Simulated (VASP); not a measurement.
All values below come from r2SCAN meta-GGA, VASP's PBE PAW potentials (set 64) (plane waves; VASP).

Input for VASP

KPOINTS:
```
Automatic
0
Gamma
 8 8 5
```

### INCAR
```
ALGO = Normal
EDIFF = 1E-7
ENCUT = 530
IBRION = 6
ISIF = 3
ISMEAR = 1
LASPH = .True.
LCHARG = .False.
LMAXMIX = 6
LMIXTAU = .True.
LREAL = .False.
LWAVE = .False.
METAGGA = R2SCAN
NELM = 100
NFREE = 2
NSW = 1
POTIM = 0.015
PREC = Accurate
SIGMA = 0.1
SYSTEM = PtTe2
```

### POSCAR
```
PtTe2
1
    2.0233782764    -3.5045935960     0.0000000000
    2.0233782764     3.5045935960    -0.0000000000
    0.0000000000     0.0000000000     5.4814861267
Te Pt
2 1
Direct
  0.3333330000   0.6666670000   0.2492843384
  0.6666670000   0.3333330000   0.7507156616
  1.0000000000   0.0000000000   0.0000000000
```

POTCAR, in this order: Te Pt (PBE.64 set). Program: vasp_std.

The run wrote:

**OSZICAR**
```
       N       E                     dE             d eps       ncg     rms          rms(c)
DAV:   1     0.195857063951E+02    0.19586E+02   -0.98433E+03  1200   0.131E+03
DAV:   2    -0.104439552127E+03   -0.12403E+03   -0.12129E+03  1564   0.224E+02
DAV:   3    -0.108918467030E+03   -0.44789E+01   -0.44505E+01  1487   0.460E+01
DAV:   4    -0.108970619757E+03   -0.52153E-01   -0.52140E-01  1514   0.536E+00
DAV:   5    -0.108971506480E+03   -0.88672E-03   -0.88671E-03  1543   0.593E-01    0.122E+01
DAV:   6    -0.104729281792E+03    0.42422E+01   -0.43493E+00  1228   0.209E+01    0.896E+00
DAV:   7    -0.103533033628E+03    0.11962E+01   -0.84708E-01  1221   0.988E+00    0.428E+00
DAV:   8    -0.103558171577E+03   -0.25138E-01   -0.27836E-01  1291   0.341E+00    0.110E+00
DAV:   9    -0.103623948567E+03   -0.65777E-01   -0.72191E-02  1228   0.249E+00    0.495E-01
DAV:  10    -0.103646149836E+03   -0.22201E-01   -0.20838E-02  1354   0.119E+00    0.210E-01
DAV:  11    -0.103643105824E+03    0.30440E-02   -0.64643E-03  1235   0.781E-01    0.145E-01
DAV:  12    -0.103646803609E+03   -0.36978E-02   -0.54738E-03  1256   0.697E-01    0.705E-02
DAV:  13    -0.103647415115E+03   -0.61151E-03   -0.80353E-04  1263   0.232E-01    0.170E-02
DAV:  14    -0.103647474962E+03   -0.59847E-04   -0.84877E-05  1487   0.739E-02    0.160E-02
DAV:  15    -0.103647484090E+03   -0.91280E-05   -0.72437E-06  1326   0.249E-02    0.104E-02
DAV:  16    -0.103647484370E+03   -0.27933E-06   -0.17504E-06  1291   0.144E-02    0.297E-03
DAV:  17    -0.103647485713E+03   -0.13432E-05   -0.14936E-06  1228   0.128E-02    0.201E-03
DAV:  18    -0.103647485741E+03   -0.27828E-07   -0.32755E-07  1247   0.588E-03
   1 F= -.10364749E+03 E0= -.10364772E+03  d E =0.704119E-03
 Found     4 degrees of freedom:
 Adding 6 more for cell shape distortion
```

**OUTCAR**
```
------------------------ aborting loop because EDIFF is reached ----------------------------------------
  FORCE on cell =-STRESS in cart. coord.  units (eV):
  Direction    XX          YY          ZZ          XY          YZ          ZX
  --------------------------------------------------------------------------------------
  Total        0.0022811      0.0022811      0.0254468      0.0000000      0.0000000      0.0000000
  in kB        0.0470125      0.0470125      0.5244450      0.0000000      0.0000000      0.0000000
  external PRESSURE =       0.2061567 kB  Pullay stress =       0.0000000 kB
  volume of cell :       77.74
      direct lattice vectors                 reciprocal lattice vectors
     2.023378276 -3.504593596  0.000000000     0.247111480 -0.142669895  0.000000000
     2.023378276  3.504593596  0.000000000     0.247111480  0.142669895  0.000000000
     0.000000000  0.000000000  5.481486127     0.000000000  0.000000000  0.182432278
 POSITION                                       TOTAL-FORCE (eV/Angst)
 -----------------------------------------------------------------------------------
      2.02338      1.16820      1.36645         0.000000      0.000000     -0.019119
      2.02338     -1.16820      4.11504        -0.000000     -0.000000      0.019119
      0.00000      0.00000      0.00000         0.000000     -0.000000      0.000000
 -----------------------------------------------------------------------------------
    total drift:                               -0.000000      0.000000      0.000000
  FREE ENERGIE OF THE ION-ELECTRON SYSTEM (eV)
  ---------------------------------------------------
  free  energy   TOTEN  =      -103.6474857408 eV

  energy  without entropy=     -103.6481898598  energy(sigma->0) =     -103.64772045
```
(Selected blocks of OUTCAR.)

**stdout**
```
...
DAV:   3    -0.108918467030E+03   -0.44789E+01   -0.44505E+01  1487   0.460E+01
DAV:   4    -0.108970619757E+03   -0.52153E-01   -0.52140E-01  1514   0.536E+00
DAV:   5    -0.108971506480E+03   -0.88672E-03   -0.88671E-03  1543   0.593E-01    0.122E+01
DAV:   6    -0.104729281792E+03    0.42422E+01   -0.43493E+00  1228   0.209E+01    0.896E+00
DAV:   7    -0.103533033628E+03    0.11962E+01   -0.84708E-01  1221   0.988E+00    0.428E+00
DAV:   8    -0.103558171577E+03   -0.25138E-01   -0.27836E-01  1291   0.341E+00    0.110E+00
DAV:   9    -0.103623948567E+03   -0.65777E-01   -0.72191E-02  1228   0.249E+00    0.495E-01
DAV:  10    -0.103646149836E+03   -0.22201E-01   -0.20838E-02  1354   0.119E+00    0.210E-01
DAV:  11    -0.103643105824E+03    0.30440E-02   -0.64643E-03  1235   0.781E-01    0.145E-01
DAV:  12    -0.103646803609E+03   -0.36978E-02   -0.54738E-03  1256   0.697E-01    0.705E-02
DAV:  13    -0.103647415115E+03   -0.61151E-03   -0.80353E-04  1263   0.232E-01    0.170E-02
DAV:  14    -0.103647474962E+03   -0.59847E-04   -0.84877E-05  1487   0.739E-02    0.160E-02
DAV:  15    -0.103647484090E+03   -0.91280E-05   -0.72437E-06  1326   0.249E-02    0.104E-02
DAV:  16    -0.103647484370E+03   -0.27933E-06   -0.17504E-06  1291   0.144E-02    0.297E-03
DAV:  17    -0.103647485713E+03   -0.13432E-05   -0.14936E-06  1228   0.128E-02    0.201E-03
DAV:  18    -0.103647485741E+03   -0.27828E-07   -0.32755E-07  1247   0.588E-03
   1 F= -.10364749E+03 E0= -.10364772E+03  d E =0.704119E-03
 Found     4 degrees of freedom:
 Adding 6 more for cell shape distortion
 Finite differences POTIM= 0.01500 DOF=  10

 -----------------------------------------------------------------------------
|                                                                             |
|     EEEEEEE  RRRRRR   RRRRRR   OOOOOOO  RRRRRR      ###     ###     ###     |
|     E        R     R  R     R  O     O  R     R     ###     ###     ###     |
|     E        R     R  R     R  O     O  R     R     ###     ###     ###     |
|     EEEEE    RRRRRR   RRRRRR   O     O  RRRRRR       #       #       #      |
|     E        R   R    R   R    O     O  R   R                               |
|     E        R    R   R    R   O     O  R    R      ###     ###     ###     |
|     EEEEEEE  R     R  R     R  OOOOOOO  R     R     ###     ###     ###     |
|                                                                             |
|     RE_READ_KPOINTS: the new IBZ does not contain all k-points of the       |
|     original IBZ.                                                           |
|                                                                             |
|     ... try setting KBLOWUP=.FALSE.                                         |
|     ... as a last resort: switch off symmetry                               |
|                                                                             |
|       ---->  I REFUSE TO CONTINUE WITH THIS SICK JOB ... BYE!!! <----       |
|                                                                             |
 -----------------------------------------------------------------------------
```

VASP stops with an error: RE_READ_KPOINTS: the new IBZ does not contain all k-points of the original IBZ. ... try setting KBLOWUP=.FALSE. ... as a last resort: switch off symmetry ----> I REFUSE TO CONTINUE WITH THIS SICK JOB ... BYE!!! <----

The compound is PtTe2 in the 1T layered structure. It was relaxed first, which changed the volume by +6 %.
